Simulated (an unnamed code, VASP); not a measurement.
# Sr2Li4Ca2Si25SnO58 (glassy 78SiO2-6Li2O-6CaO-6SrO-3SnO2 (mol %)): VASP beside the unnamed code, part 2 of 2

Wanted: the spread between two codes on one cell, functional and k mesh. Of the first pair: The structure shown is the start of the unnamed-code relaxation below; VASP solves that cell, so the two are compared at the walk's first step.

VASP 6.6.1 and the unnamed code.

So far. Step 3 (VASP: single point, PBE, start cell, pair 1): The run ends at a pressure of 5.24 GPa, with forces up to 5.8 eV/Å.

### 6. VASP: single point, PBE, relaxed cell, pair 2

Level of this step: PBE; plane waves and PAW (Si, Li_sv, Ca_sv, Sr_sv, Sn_d, O) (VASP).

The same cell, functional and mesh now go to VASP, with its own data sets.

INCAR

```
SYSTEM = Sr2Li4Ca2Si25SnO58
PREC = Accurate
ENCUT = 750
EDIFF = 1E-06
NELM = 120
ISMEAR = 0
SIGMA = 0.01
LREAL = Auto
ALGO = Normal
GGA = PE
NBANDS = 328
LORBIT = 11
LWAVE = .FALSE.
LCHARG = .FALSE.
ISIF = 2
LASPH = .TRUE.
GGA_COMPAT = .FALSE.
EFERMI = MIDGAP
NCORE = 2
```

POSCAR

```
Sr2Li4Ca2Si25SnO58
1.0
   11.0516110000     -0.0217440000      0.0366960000
   -0.0217440000     10.4272000000     -0.1550080000
    0.0366960000     -0.1550080000     10.9909600000
Si Li Ca Sr Sn O
25 4 2 2 1 58
Direct
    0.9072200000      0.1581700000      0.4792900000
    0.7191100000      0.2518900000      0.2919400000
    0.5619500000      0.1804700000      0.0708900000
    0.8536000000      0.6759000000      0.4822400000
    0.2202000000      0.9208800000      0.5480200000
    0.3115800000      0.1181100000      0.2021600000
    0.6041700000      0.9936500000      0.6430600000
    0.4279600000      0.8462100000      0.2213000000
    0.1800400000      0.7168000000      0.1892400000
    0.6006300000      0.6556400000      0.8490100000
    0.0844400000      0.1448900000      0.0228600000
    0.8347700000      0.6993300000      0.9999700000
    0.5042300000      0.9161600000      0.9722400000
    0.7075500000      0.4996300000      0.6390600000
    0.4774500000      0.7965100000      0.4815200000
    0.4820300000      0.4464000000      0.0196600000
    0.3267000000      0.3159300000      0.6227700000
    0.1041500000      0.6613200000      0.9325900000
    0.8662200000      0.9231500000      0.6426600000
    0.3511400000      0.6103500000      0.6129900000
    0.1210600000      0.6659000000      0.4544700000
    0.9048700000      0.3224000000      0.7337600000
    0.1017600000      0.9335200000      0.8082500000
    0.1766200000      0.1962000000      0.4358000000
    0.5767000000      0.2519700000      0.5253800000
    0.3800800000      0.1043900000      0.8231100000
    0.0786100000      0.5211200000      0.6646900000
    0.3941400000      0.8669500000      0.7736100000
    0.2210700000      0.9184200000      0.0360400000
    0.6773000000      0.5726700000      0.2589500000
[... 56 atom lines left out ...]
    0.3682300000      0.4616200000      0.6529200000
    0.2932400000      0.2551800000      0.7559800000
    0.1223700000      0.8220500000      0.4844300000
    0.8860500000      0.2514100000      0.5963200000
    0.1089800000      0.8483900000      0.1760800000
    0.5891600000      0.8621600000      0.5559300000
```

KPOINTS

```
Automatic mesh
0
Gamma
1 1 1
0 0 0
```

PAW data sets: Si, Li_sv, Ca_sv, Sr_sv, Sn_d and O (PBE family, release 64).

Started as:

```
mpirun -np 8 vasp_gam
```

The program printed:

```text
[... set-up lines as in an earlier step ...]
 entering main loop
       N       E                     dE             d eps       ncg     rms          rms(c)
DAV:   1     0.689258144323E+04    0.68926E+04   -0.34930E+05   656   0.214E+03
DAV:   2     0.322155241272E+02   -0.68604E+04   -0.64740E+04   784   0.491E+02
DAV:   3    -0.742515440815E+03   -0.77473E+03   -0.76523E+03   736   0.184E+02
DAV:   4    -0.782005405849E+03   -0.39490E+02   -0.39198E+02   848   0.402E+01
[...]
DAV:  17    -0.689307007381E+03   -0.12380E-04   -0.20628E-04   808   0.340E-02    0.202E-02
DAV:  18    -0.689307006053E+03    0.13288E-05   -0.29017E-05   872   0.113E-02    0.141E-02
DAV:  19    -0.689307005663E+03    0.38910E-06   -0.65035E-06   736   0.709E-03
   1 F= -.68930701E+03 E0= -.68930701E+03  d E =0.000000E+00
```

Hardware: 8 MPI ranks of AMD EPYC 7R43 (Zen 3), shared host.

OUTCAR, selected parts (step 6):

```text
  Total       -0.0986144      0.0412210      0.2951136      0.1650176     -0.0535765     -0.1674029
  in kB       -0.1247727      0.0521552      0.3733950      0.2087899     -0.0677881     -0.2118079
  external PRESSURE =       0.1002591 kB  Pullay stress =       0.0000000 kB

 POSITION                                       TOTAL-FORCE (eV/Angst)
 -----------------------------------------------------------------------------------
     10.04039      1.55525      5.27663        -0.009803      0.002910     -0.023075
      7.95256      2.56562      3.19604        -0.035739     -0.058610      0.001441
      6.20913      1.85859      0.77180        -0.010883     -0.016580      0.003297
      9.43665      6.95443      5.22683         0.005784     -0.051868      0.070663
      2.43365      9.51246      5.88860         0.000712      0.034567      0.035795
      3.44831      1.19345      2.21506        -0.010449      0.019163      0.000872
      6.67904     10.24817      6.93599         0.078374     -0.030808     -0.016570
      4.71937      8.77999      2.31683         0.025511     -0.012375      0.020848
      1.98109      7.44097      1.97543         0.043704     -0.087214     -0.006794
      6.65483      6.69183      9.25185        -0.016061     -0.000490     -0.045993
      0.93089      1.50542      0.23189         0.065181     -0.041096     -0.026900
      9.24704      7.11890     10.91286         0.041103     -0.028606     -0.083527
[...]
7.48231      5.91648      2.78219        -0.020708      0.029421      0.043077
[...]
-----------------------------------------------------------------------------------
    total drift:                                0.048725     -0.040073      0.055566

  FREE ENERGIE OF THE ION-ELECTRON SYSTEM (eV)
  ---------------------------------------------------
  free  energy   TOTEN  =      -689.3070056635 eV

  energy  without entropy=     -689.3070056635  energy(sigma->0) =     -689.30700566

[... 1 part as in an earlier step ...]

[... 2 further parts left out ...]
[key lines of the parts left out:]
E-fermi :   3.3487
```

The run ends at a pressure of 0.01 GPa, with forces up to 0.11 eV/Å.

### 7. Side by side

What differs besides the data sets and the points named for the pairs above, as far as they apply: the cutoff is 420 eV in the unnamed code and 750 eV in VASP (PREC = Accurate, projectors in real space). Total energies have different zeros and are not compared.

The two programs side by side:

| quantity | unnamed code | VASP | difference |
| --- | --- | --- | --- |
| pressure (GPa) | -0.02 | 0.01 | -0.03 |
| gap on the k mesh (eV) | 2.714 | 2.697 | +0.017 |

Forces on 8 of the 92 atoms, those with the largest forces and the largest differences (eV/Å; atoms numbered as in POSCAR):

| atom | unnamed code x, y, z | VASP x, y, z |
| --- | --- | --- |
| Si4 | 0.002, -0.012, 0.014 | 0.006, -0.052, 0.071 |
| Si7 | -0.006, -0.004, 0.008 | 0.078, -0.031, -0.017 |
| Si9 | -0.001, 0.013, -0.012 | 0.044, -0.087, -0.007 |
| Si12 | 0.026, -0.001, -0.022 | 0.041, -0.029, -0.084 |
| Si13 | 0.015, -0.017, 0.013 | 0.101, -0.020, -0.010 |
| Si16 | 0.000, 0.001, -0.008 | -0.023, -0.020, -0.089 |
| Si20 | -0.002, 0.002, 0.001 | -0.021, -0.096, -0.043 |
| O84 | -0.002, -0.004, 0.002 | -0.091, 0.014, -0.004 |

The forces differ by 25 meV/Å r.m.s., which is 93.5 % of the r.m.s. force of 0.027 eV/Å (both taken over all components). A gap on the mesh is an upper bound, since the band edges may lie between its points.

### 8. Summary of results

* r.m.s. force difference (single point, PBE, start cell, pair 1): 2.0 % of the r.m.s. force
* r.m.s. force difference (single point, PBE, relaxed cell, pair 2): 25 meV/Å

The r.m.s. force difference is 25 meV/Å (single point, PBE, relaxed cell, pair 2), beyond the 12 meV/Å picked in this series as the mark of a large difference. What causes the difference of the single point, PBE, relaxed cell, pair 2 pair stays open here. Such differences can come from data sets, numerical settings and the points named under the comparisons, not from the functional's error against experiment.

[Lines on the potential files, build, host, timing and source positions are cut from VASP's logs without a mark.]

[Logs are printed without paths, hosts, clocks, repeated set-up lines and the standing remarks that a program may print on its own settings, such as how far it seeks lower states.]

[Hosts, paths, dates, database ids (printed as entryN), source tags and the programs' standing remarks are cut or masked in the printed files.]

[VASP runs that did not converge can be left out without a line of their own.]
